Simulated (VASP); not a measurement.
An input for the unnamed code (written as the equivalent of a VASP run, and not itself run):

Unnamed-code input:
```yaml
crystal:
  lattice:
    - [0.0000000, 3.2342491, 3.2342491]
    - [3.2022268, 0.0000000, 3.2342491]
    - [3.2022268, 3.2342491, 0.0000000]
  atoms:
    - { symbol: Sn, position: [0.0000000, 0.0000000, 0.0000000] }
    - { symbol: Te, position: [0.5000000, 0.5000000, 0.5000000] }
kpoints:
  mp_grid: { grid: [8, 8, 8] }
hamiltonian:
  xc: pbe
  pseudopotentials: { kind: paw }
scf:
  occupations: { method: gaussian, width: 0.05 }
  max_iter: 100
output: { forces: true, stress: true, eigenvalues: true }
```

### Question
Translate this input to VASP (INCAR, KPOINTS, POSCAR, choice of POTCAR).

### Answer
One answer among several that fit: 
POSCAR:
```
SnTe
1
    0.0000000000     3.2342491061     3.2342491061
    3.2022268377     0.0000000000     3.2342491061
    3.2022268377     3.2342491061     0.0000000000
Sn Te
1 1
Direct
  0.0000000000   0.0000000000   0.0000000000
  0.5000000000   0.5000000000   0.5000000000
```

**KPOINTS**
```
Automatic
0
gamma
  8 8 8
0 0 0
```

INCAR:
```
SYSTEM  =  SnTe
PREC  =  Accurate; ENCUT  =  480; LREAL  =  .FALSE.
LASPH  =  .TRUE.
EDIFF  =  1E-7; NELM  =  100; ALGO  =  Normal
LMAXMIX  =  4
ISMEAR  =  0; SIGMA  =  0.05
GGA  =  PE
ISIF  =  2
LWAVE  =  .FALSE.; LCHARG  =  .FALSE.
```

POTCAR, in this order: Sn_d Te (PBE.64 set). Program: vasp_std.

What does not carry over: each code has its own PAW files, so the cut-off isn't converted (ENCUT is set for VASP's; basis.ecutwfc is left out, and the unnamed code then takes the one that its files recommend); the unnamed code stops its SCF on the density residual and VASP on the energy change (EDIFF).

The compound is SnTe in the rock salt structure, which distorts at low temperature. This cell was strained or had an atom moved on purpose.
